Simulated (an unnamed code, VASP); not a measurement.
# Cross-check of NaCaF3 between VASP and the unnamed code

Wanted: the spread between two codes on one cell, functional and k mesh. The cell is generated by rule, not measured, and may not be a known phase. The two relaxations start from unlike cells of this crystal (the structure described is the unnamed code's start), so only their ends are compared.

Main program and level: unnamed code; plane waves, with VASP 6.6.1 beside it; PBE with D3(BJ).

The structure was built from a prototype and need not be the compound's stable phase.

**1. The structure**

It takes space group P4/mbm (No. 127, tetragonal). Conventional cell: a = 6.219 Å, b = 6.219 Å, c = 4.398 Å, α = 90.00°, β = 90.00°, γ = 90.00°. Na has 4 F at 2.72 Å nearest. Ca has 6 F at 2.20 to 2.28 Å nearest. Nearest to F lie 2 Ca at 2.20 Å. F has 2 Ca at 2.28 Å and 2 Na at 2.72 Å nearest. Farther neighbours and most contacts between anions are not listed.

**2. VASP: relaxation of cell and atoms, PBE with D3(BJ), pair 1**

The relaxed volume is the usual yardstick between codes: in a stiff, nearly cubic crystal its relative difference is about their pressure difference at one cell divided by the bulk modulus.

Lines of VASP's logs that name or quote its potential files are left out.

Contents of INCAR:

```
SYSTEM = NaCaF3
PREC = Accurate
ENCUT = 600
EDIFF = 1E-07
NELM = 120
ISMEAR = 0
SIGMA = 0.01
LREAL = .FALSE.
ALGO = Normal
GGA = PE
IVDW = 12
NBANDS = 48
LORBIT = 11
LWAVE = .FALSE.
LCHARG = .FALSE.
ISIF = 3
IBRION = 2
NSW = 80
EDIFFG = -0.005
LASPH = .TRUE.
GGA_COMPAT = .FALSE.
NELMIN = 4
EFERMI = MIDGAP
KPAR = 2
```

Contents of POSCAR:

```
NaCaF3
1.0
   -4.3548303323      0.0000000000      0.0000000000
    0.0000000000     -4.2256851483     -4.2256851483
    0.0000000000     -4.2256851483      4.2256851483
Na Ca F
2 2 6
Direct
    0.0000000000      0.5000000000      0.5000000000
    0.0000000000      0.0000000000      0.0000000000
    0.5000000000      0.0000000000      0.5000000000
    0.5000000000      0.5000000000      0.0000000000
    0.0000000000      0.0000000000      0.5000000000
    0.0000000000      0.5000000000      0.0000000000
    0.5000000000      0.1602843717      0.8397156283
    0.5000000000      0.8397156283      0.1602843717
    0.5000000000      0.3397156283      0.3397156283
    0.5000000000      0.6602843717      0.6602843717
```

Contents of KPOINTS:

```
Automatic mesh
0
Gamma
6 4 4
0 0 0
```

Potentials, in the order of the species: Na_pv, Ca_sv and F (PBE family, release 64).

The run is started by

```
$ mpirun -np 2 vasp_std
```

Numbers of over 12 decimals in the logs are rounded to 6 here.

Log:

```text
[banner, memory and clock lines left out]
running    2 mpi-ranks, on    1 nodes
 distrk:  each k-point on    1 cores,    2 groups
 distr:  one band on    1 cores,    1 groups

 POSCAR found type information on POSCAR NaCaF
 POSCAR found :  3 types and      10 ions
 LDA part: xc-table for (Slater+PW92), standard interpolation
 POSCAR, INCAR and KPOINTS ok, starting setup
 FFT: planning ... GRIDC
 FFT: planning ... GRID_SOFT
 FFT: planning ... GRID
 WAVECAR not read
 entering main loop
       N       E                     dE             d eps       ncg     rms          rms(c)
DAV:   1     0.104437987444E+04    0.10444E+04   -0.42501E+04  2392   0.189E+03
DAV:   2     0.724880436134E+02   -0.97189E+03   -0.93159E+03  2600   0.532E+02
DAV:   3    -0.479444755059E+02   -0.12043E+03   -0.11927E+03  2576   0.196E+02
DAV:   4    -0.559811661471E+02   -0.80367E+01   -0.80153E+01  3832   0.454E+01
DAV:   5    -0.562111528884E+02   -0.22999E+00   -0.22980E+00  3488   0.608E+00    0.141E+01
DAV:   6    -0.509533874657E+02    0.52578E+01   -0.23466E+01  2808   0.217E+01    0.534E+00
DAV:   7    -0.507989889356E+02    0.15440E+00   -0.10577E+00  3480   0.644E+00    0.297E+00
DAV:   8    -0.506897676439E+02    0.10922E+00   -0.27584E-01  3296   0.730E+00    0.465E-01
DAV:   9    -0.506952246763E+02   -0.54570E-02   -0.77490E-02  3064   0.198E+00    0.273E-01
DAV:  10    -0.506976587583E+02   -0.24341E-02   -0.84164E-03  2704   0.577E-01    0.826E-02
DAV:  11    -0.506977126061E+02   -0.53848E-04   -0.82323E-04  3576   0.211E-01    0.283E-02
DAV:  12    -0.506977466683E+02   -0.34062E-04   -0.14943E-04  3328   0.935E-02    0.902E-03
DAV:  13    -0.506977547849E+02   -0.81166E-05   -0.28935E-05  3384   0.344E-02    0.578E-03
DAV:  14    -0.506977556085E+02   -0.82353E-06   -0.45662E-06  2976   0.125E-02    0.288E-03
DAV:  15    -0.506977553639E+02    0.24455E-06   -0.47623E-07  2400   0.438E-03    0.759E-04
DAV:  16    -0.506977552801E+02    0.83855E-07   -0.58142E-08  2000   0.218E-03
   1 F= -.52063472E+02 E0= -.52063472E+02  d E =-.520635E+02
 curvature:   0.00 expect dE= 0.000E+00 dE for cont linesearch  0.000E+00
 trial: gam= 0.00000 g(F)=  0.964E-06 g(S)=  0.501E-04 ort = 0.000E+00 (trialstep = 0.100E+01)
 search vector abs. value=  0.511E-04
 bond charge predicted
       N       E                     dE             d eps       ncg     rms          rms(c)
DAV:   1    -0.506993855481E+02   -0.16302E-02   -0.11324E-02  2624   0.749E-01    0.167E-01
DAV:   2    -0.506989635899E+02    0.42196E-03   -0.18364E-03  2624   0.231E-01    0.447E-02
DAV:   3    -0.506989293115E+02    0.34278E-04   -0.88818E-05  2888   0.774E-02    0.220E-02
DAV:   4    -0.506989185944E+02    0.10717E-04   -0.40086E-05  3496   0.401E-02    0.582E-03
DAV:   5    -0.506989180842E+02    0.51026E-06   -0.53858E-06  3448   0.127E-02    0.444E-03
DAV:   6    -0.506989165224E+02    0.15618E-05   -0.68931E-07  3296   0.602E-03    0.136E-03
DAV:   7    -0.506989160356E+02    0.48673E-06   -0.26661E-07  2160   0.318E-03    0.787E-04
DAV:   8    -0.506989161828E+02   -0.14714E-06   -0.51975E-08  1464   0.181E-03    0.190E-04
DAV:   9    -0.506989161520E+02    0.30755E-07   -0.11655E-08  1440   0.783E-04
   2 F= -.52063547E+02 E0= -.52063547E+02  d E =-.751439E-04
 trial-energy change:   -0.000075  1 .order   -0.000031   -0.000051   -0.000011
 step:   1.0361(harm=  1.2843)  dis= 0.00011  next Energy=   -52.063547 (dE=-0.753E-04)
 reached required accuracy - stopping structural energy minimisation
```

OUTCAR, selected parts (step 2):

```text
ion  position               nearest neighbor table
   1  0.000  0.500  0.500-
   2  0.000  0.000  0.000-
   3  0.500  0.000  0.500-   5 2.18   5 2.18   8 2.24   9 2.24  10 2.24   7 2.24
   4  0.500  0.500  0.000-   6 2.18   6 2.18   8 2.24   9 2.24  10 2.24   7 2.24
   5  0.000  0.000  0.500-   3 2.18   3 2.18
   6  0.000  0.500  0.000-   4 2.18   4 2.18
   7  0.500  0.160  0.840-   3 2.24   4 2.24
   8  0.500  0.840  0.160-   3 2.24   4 2.24
   9  0.500  0.340  0.340-   3 2.24   4 2.24
  10  0.500  0.660  0.660-   3 2.24   4 2.24

  LATTYP: Found a simple tetragonal cell.
 ALAT       =     5.9760212470
 C/A-ratio  =     0.7287173442

 Subroutine GETGRP returns: Found 16 space group operations
 (whereof  8 operations were pure point group operations)

The static configuration has the point symmetry D_2h.
 The point group associated with its full space group is D_4h.

 Found     24 irreducible k-points:

   k-points           NKPTS =     24   k-points in BZ     NKDIM =     24   number of bands    NBANDS=     48

   dimension x,y,z NGX =    36 NGY =   48 NGZ =   48
   dimension x,y,z NGXF=    72 NGYF=   96 NGZF=   96

   ENCUT  =  600.0 eV  44.10 Ry    6.64 a.u.   8.70 11.94 11.94*2*pi/ulx,y,z

   NELECT =      76.0000    total number of electrons

 k-points in reciprocal lattice and weights: Automatic mesh
   0.00000000  0.00000000  0.00000000       0.010
   0.16666667  0.00000000  0.00000000       0.021
   0.33333333  0.00000000  0.00000000       0.021
   0.50000000  0.00000000  0.00000000       0.010
   0.00000000  0.25000000  0.00000000       0.042
   0.16666667  0.25000000  0.00000000       0.083
   0.33333333  0.25000000  0.00000000       0.083
   0.50000000  0.25000000  0.00000000       0.042
   0.00000000  0.50000000  0.00000000       0.021
[...]
0.33333333  0.50000000  0.50000000       0.021
   0.50000000  0.50000000  0.50000000       0.010

 Edisp (eV)   -1.36572

 average (electrostatic) potential at core
       1 -48.4660       2 -48.4660       3 -46.4078       4 -46.4078       5 -78.0970
       6 -78.0970       7 -77.7384       8 -77.7384       9 -77.7384      10 -77.7384

 E-fermi :   0.6640

 k-point     1 :       0.0000    0.0000    0.0000
  band No.  band energies     occupation
    ...
     34      -2.6677      2.00000
     35      -2.6677      2.00000
     36      -2.6101      2.00000
     37      -2.0784      2.00000
     38      -2.0784      2.00000
     39       3.4065      0.00000
     40       6.4431      0.00000
     41       6.8930      0.00000
     42       6.8930      0.00000
     43       7.5959      0.00000
    ...

 k-point     2 :       0.1667    0.0000    0.0000
  band No.  band energies     occupation
    ...
     34      -2.7394      2.00000
     35      -2.6487      2.00000
     36      -2.6487      2.00000
     37      -2.0799      2.00000
     38      -2.0799      2.00000
     39       3.7636      0.00000
     40       6.5619      0.00000
     41       6.9313      0.00000
     42       6.9313      0.00000
     43       7.6506      0.00000
    ...

 k-point     3 :       0.3333    0.0000    0.0000
  band No.  band energies     occupation
    ...
     34      -2.7978      2.00000
     35      -2.4438      2.00000
     36      -2.4438      2.00000
     37      -2.0832      2.00000
     38      -2.0832      2.00000
     39       4.6554      0.00000
     40       6.8960      0.00000
     41       7.0108      0.00000
     42       7.0108      0.00000
     43       7.6906      0.00000
    ...

 Edisp (eV)   -1.36463

  Total       0.01475     0.00980     0.00980     0.00000     0.00000     0.00000
  in kB       0.15187     0.10083     0.10083     0.00000     0.00000     0.00000
  external pressure =        0.12 kB  Pullay stress =        0.00 kB

  energy-cutoff  :      600.00
  volume of cell :      155.65
      direct lattice vectors                 reciprocal lattice vectors
    -4.356542601  0.000000000  0.000000000    -0.229539819  0.000000000  0.000000000
     0.000000000 -4.226566708 -4.226566708     0.000000000 -0.118299328 -0.118299328
     0.000000000 -4.226566708  4.226566708     0.000000000 -0.118299328  0.118299328

 POSITION                                       TOTAL-FORCE (eV/Angst)
 -----------------------------------------------------------------------------------
      0.00000     -4.22657      0.00000         0.000000      0.000000     -0.000000
      0.00000     -8.45313      0.00000         0.000000     -0.000000     -0.000000
     -2.17827     -6.33985     -2.11328         0.000000     -0.000000     -0.000000
     -2.17827     -6.33985      2.11328         0.000000      0.000000     -0.000000
      0.00000     -6.33985     -2.11328         0.000000      0.000000     -0.000000
      0.00000     -6.33985      2.11328         0.000000     -0.000000     -0.000000
     -2.17827     -4.22657      2.87155         0.000000      0.000000     -0.003273
     -2.17827     -4.22657     -2.87155         0.000000      0.000000      0.003273
     -2.17827     -2.87155      0.00000         0.000000      0.003273     -0.000000
     -2.17827     -5.58158      0.00000         0.000000     -0.003273     -0.000000
 -----------------------------------------------------------------------------------
    total drift:                               -0.000000     -0.000000     -0.000000

  FREE ENERGIE OF THE ION-ELECTRON SYSTEM (eV)
  ---------------------------------------------------
  free  energy   TOTEN  =       -52.0635471253 eV

  energy  without entropy=      -52.0635471253  energy(sigma->0) =      -52.06354713

 reached required accuracy - stopping structural energy minimisation

 total charge
# of ion       s       p       d       tot
------------------------------------------
    1        0.023   5.962   0.000   5.985
    2        0.023   5.962   0.000   5.985
    3        2.033   5.891   0.278   8.202
    4        2.033   5.891   0.278   8.202
    5        1.730   4.379   0.000   6.108
    6        1.730   4.379   0.000   6.108
    7        1.728   4.375   0.000   6.103
    8        1.728   4.375   0.000   6.103
    9        1.728   4.375   0.000   6.103
   10        1.728   4.375   0.000   6.103
--------------------------------------------------
tot         14.483  49.962   0.557  65.002

[... 3 further parts left out ...]
```

CONTCAR:

```
NaCaF3
   1.00000000000000
    -4.3565426011406929    0.0000000000000000    0.0000000000000000
     0.0000000000000000   -4.2265667082671996   -4.2265667082671996
     0.0000000000000000   -4.2265667082671996    4.2265667082671996
  Na              Ca              F
     2     2     6
Direct
     0.0000000000000000    0.5000000000000000    0.5000000000000000
     0.0000000000000000    1.0000000000000000    1.0000000000000000
     0.5000000000000000    1.0000000000000000    0.5000000000000000
     0.5000000000000000    0.5000000000000000    1.0000000000000000
     0.0000000000000000    1.0000000000000000    0.5000000000000000
     0.0000000000000000    0.5000000000000000    1.0000000000000000
     0.5000000000000000    0.1602971310206679    0.8397028689793321
     0.5000000000000000    0.8397028689793321    0.1602971310206679
     0.5000000000000000    0.3397028689793321    0.3397028689793321
     0.5000000000000000    0.6602971310206679    0.6602971310206679
```

The run keeps the 16 symmetry operations of its start, so it cannot find a distortion of lower symmetry.

(Part 1 of 2 ends here.)

[Lines on the potential files, build, host, timing and source positions are cut from VASP's logs without a mark.]

[Logs are printed without paths, hosts, clocks, repeated set-up lines and the standing remarks that a program may print on its own settings, such as how far it seeks lower states.]

[Hosts, paths, dates, database ids (printed as entryN), source tags and the programs' standing remarks are cut or masked in the printed files.]

[VASP runs that did not converge can be left out without a line of their own.]
